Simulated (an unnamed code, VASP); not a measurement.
# WS2 (2H-WS2 bilayer, 2H (AA')) in two plane-wave programs, part 2 of 2

Wanted: the spread between two codes on one cell, functional and k mesh. The cell is taken from a series of runs on this material, whose earlier steps may have relaxed, scaled, displaced or heated it; both programs get it as it stands.

VASP 6.6.1 and the unnamed code.

So far: The starting structure; VASP: single point, r2SCAN with D4.

### Step 3. The unnamed code: single point, r2SCAN with D4

Level of this step: the unnamed code beside VASP: Kohn-Sham DFT, plane waves, r2SCAN with D4 (unnamed code).

The unnamed code runs on its default PAW (the set named soft_2) files.

The same cell, functional, mesh and smearing now go to the unnamed code, which takes its cutoff from its data sets.

Contents of input.yaml:

```yaml
crystal:
  lattice:
    - [3.1721836709, 0.0, 0.0]
    - [-1.5860918355, 2.7471916445, 0.0]
    - [0.0, 0.0, 27.4035689022]
  atoms:
    - { symbol: S, position: [0.3333333333, 0.6666666667, 0.3284243754] }
    - { symbol: W, position: [0.0, 0.0, 0.3853829132] }
    - { symbol: S, position: [0.3333333333, 0.6666666667, 0.442334276] }
    - { symbol: S, position: [0.0, 0.0, 0.557665724] }
    - { symbol: W, position: [0.3333333333, 0.6666666667, 0.6146170868] }
    - { symbol: S, position: [0.0, 0.0, 0.6715756246] }
kpoints:
  mp_grid: { grid: [18, 18, 1] }
  band_path:
    path: [[0, 0, 0], [0.5, 0, 0], [0.33333333, 0.33333333, 0], [0, 0, 0]]
    npoints: 16
hamiltonian:
  xc: r2scan
  dispersion: d4
scf:
  occupations: { method: fermi_dirac, width: 0.05 }
  convergence: { dr2_threshold: 1.0e-10 }
efield:
  axis: 3
  dipole_correction: true
  ramp_position: 0.97
  ramp_width: 0.06
  amplitude: 0
output:
  dos: { projected: true, e_range: [-6, 5] }
  bader: true
  write_potential: true
  write_density: true
  volumetric_format: npy
  elf: true
```

On the command line:

```console
> dft run input.yaml --threads 4 --pin off --max-ram 6144MiB --backend cpu --events-out ev --progress --plain --runs-dir out
```

Numbers of over 12 decimals in the logs are rounded to 6 here.

The log of the run:

```text
Engine: dft, aarch64-unknown-linux-gnu
Pseudopotentials: kind: paw
Pseudopotential: S, paw, valence charge 6, recommended cutoff 500 eV (meta_gga), S.paw
Pseudopotential: W, paw, valence charge 14, recommended cutoff 500 eV (meta_gga), W.paw
Functional definition: r2SCAN
  parameter k0 = 0.174
  parameter k1 = 0.065
  parameter a1 = 4.9479
  exchange = r2scan_x(k0 = k0, k1 = k1, a1 = a1)
  correlation = r2scan_c
Crystal: 6 atoms, lattice volume = 238.811 Å³
Basis set: ecut = 500 eV, 6033 PW (Γ), exchange–correlation on 96×96×800 points (64 copies of the dense FFT grid, shifted against one another)
Bands: 32, of which v1, the nominal top of the filled ones, is band 26 counted from 1 (25 counted from 0)
Symmetry: 6 space group operations
k-points: 37 of 324 (time reversal used)
Non-local potential: S, projectors of the file, l = 0: 2, l = 1: 2, l = 2: 2
Non-local potential: W, projectors of the file, l = 0: 3, l = 1: 2, l = 2: 2, l = 3: 1
PAW form: soft (Blöchl's): semilocal exchange-correlation on the pseudo side does not see the compensation charge
PAW frozen core: S, regenerated for the run's functional (the file was generated under x = pbe(κ = 0.804, μ = 0.219515), c = pbe(β = 0.066725))
PAW frozen core: W, regenerated for the run's functional (the file was generated under x = pbe(κ = 0.804, μ = 0.219515), c = pbe(β = 0.066725))
PAW one-centre angular grid: S, 302 points (default); XC on 160 Gauss nodes
PAW one-centre angular grid: W, 590 points (default); XC on 160 Gauss nodes
Initial density: superposition of atomic densities (neutral atoms: chi_scale 0, normalization atom), corrected by the library's trained network
Initial wavefunctions: pseudopotential atomic-orbital guess
Functional: x = r2scan, c = r2scan; τ floored in thin density (d = 2e-4 eV/Å³)
SCF iter   1: F=—  HF=-24423.888293 eV  |F-HF|=—  |Δ(HF+E_count)|=         —  Δρ=5.50e-3  dr2=7.24e-2  dr2_τ=1.71e-1  ethr=1.77e-3  p=-0.000 e·Å  D=-1.89e-14 V/Å  ΔV_dip=0.00 eV  dr2_dipole=1.71e-9  V_vac-E_F(+/−)=4.92/4.92 eV  ⟨swp⟩=8.6  Hψ=6372  notcnv=0
efield: sawtooth ramp at fractional position 0.9700 (set: `efield.ramp_position`, or a place that a band, a saddle search or an elastic batch's reference lends), width 0.0600; the density the first Hamiltonian is built on has a dipole p = -0.000 e·Å; the dipole correction subtracts the counter field D = -1.89e-14 V/Å, which shifts the + side's vacuum level by +0.00 eV against the − side's; the planar-averaged density in the ramp window peaks in size at 1.7e-5 e/Å³
preconditioner: auto → Resta (q_TF=auto, 2.116 Å⁻¹)  ε∞=3.7  [insulator: Δε(μ)=1.513 eV  Ē_g=8.832 eV  σ=0.050 eV  W_gap=1.00  n_scr=18 (ndim 8)  ℏωp=14.4 eV  f_vac=0.535  D(μ)=0.00/eV (n_scr^D=0)  ε∞_Penn≈3.7  vacuum switching on, ρ_ref=5.7e-3 e/Å³]
SCF iter   2: F=—  HF=-24424.026431 eV  |F-HF|=—  |Δ(HF+E_count)|=   1.38e-1  Δρ=3.33e-3  dr2=3.27e-2  dr2_τ=3.81e-3  ethr=1.39e-4  p=-0.000 e·Å  D=-7.51e-6 V/Å  ΔV_dip=0.00 eV  dr2_dipole=2.09e-10  V_vac-E_F(+/−)=4.85/4.85 eV  ⟨swp⟩=3.1  Hψ=2572  notcnv=0  defer=33
SCF iter   3: F=—  HF=-24424.026982 eV  |F-HF|=—  |Δ(HF+E_count)|=   5.51e-4  Δρ=2.15e-3  dr2=4.31e-3  dr2_τ=4.93e-4  ethr=6.29e-5  p=-0.000 e·Å  D=-8.91e-6 V/Å  ΔV_dip=0.00 eV  dr2_dipole=5.14e-10  V_vac-E_F(+/−)=4.83/4.83 eV  ⟨swp⟩=2.1  Hψ=1662  notcnv=0  defer=33
SCF iter   4: F=—  HF=-24424.032875 eV  |F-HF|=—  |Δ(HF+E_count)|=   5.89e-3  Δρ=3.29e-4  dr2=1.50e-3  dr2_τ=5.59e-5  ethr=8.28e-6  p=0.000 e·Å  D=7.76e-6 V/Å  ΔV_dip=-0.00 eV  dr2_dipole=8.44e-10  V_vac-E_F(+/−)=4.80/4.80 eV  ⟨swp⟩=3.1  Hψ=2558  notcnv=0  defer=33
SCF iter   5: F=—  HF=-24424.032731 eV  |F-HF|=—  |Δ(HF+E_count)|=   1.45e-4  Δρ=1.10e-4  dr2=1.27e-4  dr2_τ=6.93e-6  ethr=2.88e-6  p=0.000 e·Å  D=2.82e-6 V/Å  ΔV_dip=-0.00 eV  dr2_dipole=2.83e-12  V_vac-E_F(+/−)=4.77/4.77 eV  ⟨swp⟩=2.2  Hψ=1621  notcnv=0  defer=33
SCF iter   6: F=—  HF=-24424.032771 eV  |F-HF|=—  |Δ(HF+E_count)|=   4.06e-5  Δρ=4.39e-5  dr2=6.97e-6  dr2_τ=2.94e-7  ethr=2.44e-7  p=0.000 e·Å  D=2.03e-6 V/Å  ΔV_dip=-0.00 eV  dr2_dipole=1.76e-11  V_vac-E_F(+/−)=4.78/4.78 eV  ⟨swp⟩=2.2  Hψ=1574  notcnv=0  defer=33
SCF iter   7: F=—  HF=-24424.032801 eV  |F-HF|=—  |Δ(HF+E_count)|=   2.99e-5  Δρ=1.05e-5  dr2=7.03e-7  dr2_τ=4.24e-8  ethr=1.34e-8  p=-0.000 e·Å  D=-3.41e-8 V/Å  ΔV_dip=0.00 eV  dr2_dipole=1.34e-11  V_vac-E_F(+/−)=4.77/4.77 eV  ⟨swp⟩=3.5  Hψ=2582  notcnv=0  defer=33
SCF iter   8: F=—  HF=-24424.032736 eV  |F-HF|=—  |Δ(HF+E_count)|=   6.50e-5  Δρ=3.29e-6  dr2=6.18e-8  dr2_τ=2.14e-9  ethr=1.35e-9  p=0.000 e·Å  D=1.18e-6 V/Å  ΔV_dip=-0.00 eV  dr2_dipole=1.10e-10  V_vac-E_F(+/−)=4.77/4.77 eV  ⟨swp⟩=2.6  Hψ=2069  notcnv=0  defer=33
SCF iter   9: F=—  HF=-24424.032736 eV  |F-HF|=—  |Δ(HF+E_count)|=   1.38e-7  Δρ=9.01e-7  dr2=6.59e-9  dr2_τ=3.08e-10  ethr=1.19e-10  p=-0.000 e·Å  D=-3.32e-6 V/Å  ΔV_dip=0.00 eV  dr2_dipole=9.52e-10  V_vac-E_F(+/−)=4.77/4.77 eV  ⟨swp⟩=3.1  Hψ=2168  notcnv=0  defer=33
SCF iter  10: F=—  HF=-24424.032736 eV  |F-HF|=—  |Δ(HF+E_count)|=   3.54e-9  Δρ=9.69e-7  dr2=1.19e-8  dr2_τ=3.86e-10  ethr=1.27e-11  p=0.000 e·Å  D=6.26e-6 V/Å  ΔV_dip=-0.00 eV  dr2_dipole=3.53e-9  V_vac-E_F(+/−)=4.77/4.77 eV  ⟨swp⟩=2.9  Hψ=2437  notcnv=0  defer=33
SCF iter  11: F=—  HF=-24424.032736 eV  |F-HF|=—  |Δ(HF+E_count)|=   1.33e-9  Δρ=2.46e-7  dr2=4.53e-10  dr2_τ=1.47e-11  ethr=1.27e-11  p=0.000 e·Å  D=1.12e-7 V/Å  ΔV_dip=-0.00 eV  dr2_dipole=2.00e-12  V_vac-E_F(+/−)=4.77/4.77 eV  ⟨swp⟩=2.0  Hψ=1588  notcnv=0  defer=33
SCF iter  12: F=—  HF=-24424.032736 eV  |F-HF|=—  |Δ(HF+E_count)|=  2.76e-10  Δρ=1.23e-7  dr2=1.09e-10  dr2_τ=1.06e-11  ethr=1.00e-12  p=0.000 e·Å  D=2.63e-7 V/Å  ΔV_dip=-0.00 eV  dr2_dipole=5.41e-12  V_vac-E_F(+/−)=4.77/4.77 eV  ⟨swp⟩=8.8  Hψ=3724  notcnv=0
SCF iter  13: F=-24424.032736 eV  HF=-24424.032736 eV  |F-HF|=1.46e-11  |Δ(HF+E_count)|=  6.55e-11  Δρ=3.71e-8  dr2=8.11e-12  dr2_τ=3.78e-13  ethr=1.00e-12  p=-0.000 e·Å  D=-5.30e-8 V/Å  ΔV_dip=0.00 eV  dr2_dipole=1.59e-13  V_vac-E_F(+/−)=4.77/4.77 eV  ⟨swp⟩=2.1  Hψ=2009  notcnv=0
SCF 1 converged in 13 iterations: F = -24424.032736 eV  dr2 = 8.11e-12
  greatest PAW one-centre occupation: 0.999 electrons in one spin orbital (limit 2), on the W atom at site 1 (counted from 0), in its partial waves of l = 0
NSCF: frozen V_eff on 49 k-points
efield: sawtooth ramp at fractional position 0.9700 (kept from the solve that this one continues, or follows in the run), width 0.0600; the density the first Hamiltonian is built on has a dipole p = -0.000 e·Å; the dipole correction subtracts the counter field D = -5.30e-8 V/Å, which shifts the + side's vacuum level by +0.00 eV against the − side's; the planar-averaged density in the ramp window peaks in size at 1.0e-6 e/Å³
WARN: The output density's exchange-correlation potential varies sharply where the density is thin. Do not read a vacuum level from v_tot or v_xc, or from such a field of the output density. On a cell that repeats whose density bears no net charge and no dipole along the vacuum's axis use v_es (v_loc + v_h of the components); under efield.dipole_correction with no amplitude use v_es + v_field, which holds any externa [...]
SCF converged after 13 iterations
Free energy (F): -24424.032736 eV
Harris-Foulkes:  -24424.032736 eV  (|F-HF|=1.46e-11)
Internal energy: -24424.032736 eV  (E = F + TS)
E sigma→0 (E₀):  -24424.032736 eV
Entropy (-TS):   -0.000000 eV (-0.000 meV/atom)
Fermi energy:    2.742703 eV
Dipole field:    D = 0.000000 V/Å  (p = 0.000001 e·Å, saw-weighted, corrected)
Work function:   Φ+ = 4.7671 eV   Φ− = 4.7672 eV
Levels:          The Fermi level and band energies are counted from a zero that moves with the ramp; work functions are not
--- Per-component energies (eV) ---
  E_band       = -898.781427
  E_kinetic    = 1333.697969
  E_local      = -46066.921367  (includes V_loc(G=0)·N_el)
  E_nonlocal   = 115.502061
  E_hartree    = 22430.841756
  E_xc         = -866.736165
  E_vxc        = -900.311137  (∫ρ·V_xc dr)
  E_paw        = -19624.420367  (= ΣΔE_a)
  E_vpaw       = -287.201670  (= ΣTr[D̂ρ^β])
  E_aug_tail   = -0.000095  (compensation charges beyond the density's cutoff)
  E_vtau       = 44.769490  (kinetic-family band-sum trace: ∫τ·v_τ [+ j·A + Jᵃ·Aᵃ] dr)
  E_efield     = 0.000000  (sawtooth field / dipole correction)
  E_vefield    = 0.000000  (∫n·V_field dr)
  E_ewald      = 18256.393527
  E_disp       = -0.775090  (pairwise vdW)
  E_core_change = -1.614965  (= ΣΔE_core)
  E_smearing   = -0.000000  (= −TS)
  E_closure    = 0.000000  (closes the sum)
  Σ components = -24424.032736   (vs F -24424.032736, Δ=0.00e0)
--- Band table (eV; the first three rows and the last of 37) ---
  k-point 0: bands = [... 22 lower, -0.1589, -0.1530, 1.3856, 1.9988, 4.6877, 4.6877, 4.6951, 4.6951, ... 2 higher]
  k-point 1: bands = [... 22 lower, -0.1025, 0.1605, 1.3727, 1.9336, 4.6473, 4.6582, 4.7180, 4.7372, ... 2 higher]
  k-point 2: bands = [... 22 lower, -0.0408, 0.3265, 1.3113, 1.7233, 4.3915, 4.5148, 4.5847, 4.6174, ... 2 higher]
  k-point 36: bands = [... 22 lower, -0.9111, -0.9111, 1.5287, 1.6098, 3.5355, 3.5355, 4.8856, 5.4250, ... 2 higher]
--- Bader charges: 6 sites ---
  site symbol  charge [e]  shift [e]
     0      S     -0.7305     0.0023
     1      W      1.4603     0.0047
     2      S     -0.7298     0.0023
     3      S     -0.7298     0.0023
     4      W      1.4603     0.0047
     5      S     -0.7305     0.0023
  estimated error of the sums over rays = 8.3e-4 e
```

The job ended after 44 s (4 threads of Arm Neoverse V1, shared host).

### Step 4. Comparison

Known differences besides the potentials themselves: VASP keeps PBE cores, the unnamed code makes them for the functional; the data sets hold 52 valence electrons in the unnamed code (on its default PAW (the set named soft_2) files) and 36 in VASP; the cutoff is 500 eV in the unnamed code and 580 eV in VASP. Total energies have different zeros and are not compared.

Both answers:

| quantity | unnamed code | VASP | difference |
| --- | --- | --- | --- |
| gap on the k mesh (eV) | 1.537 | 1.556 | -0.020 |

A gap on the mesh is an upper bound, since the band edges may lie between its points; neither run holds spin-orbit coupling, which can move the band edges of a compound of W. VASP's last cycles still show a density residual of 7e-02, so its state may not be settled. Where the cell holds vacuum, a pressure given here is an average over it and none of the material.

### Step 5. Outcome

```yaml
difference_in_gap_on_the_k_mesh_single_point_r2scan_with_d4: -0.020 eV
```

The difference in gap on the k mesh is -0.020 eV (single point, r2SCAN with D4), within the 0.08 eV picked in this series as the mark of a large difference. The data sets hold unlike numbers of valence electrons (52 in the unnamed code and 36 in VASP), so part of the differences may come from the potentials. Such differences can come from data sets, numerical settings and the points named under the comparisons, not from the functional's error against experiment.

[Lines on the potential files, build, host, timing and source positions are cut from VASP's logs without a mark.]

[Logs are printed without paths, hosts, clocks, repeated set-up lines and the standing remarks that a program may print on its own settings, such as how far it seeks lower states.]

[Hosts, paths, dates, database ids (printed as entryN), source tags and the programs' standing remarks are cut or masked in the printed files.]

[VASP runs that did not converge can be left out without a line of their own.]
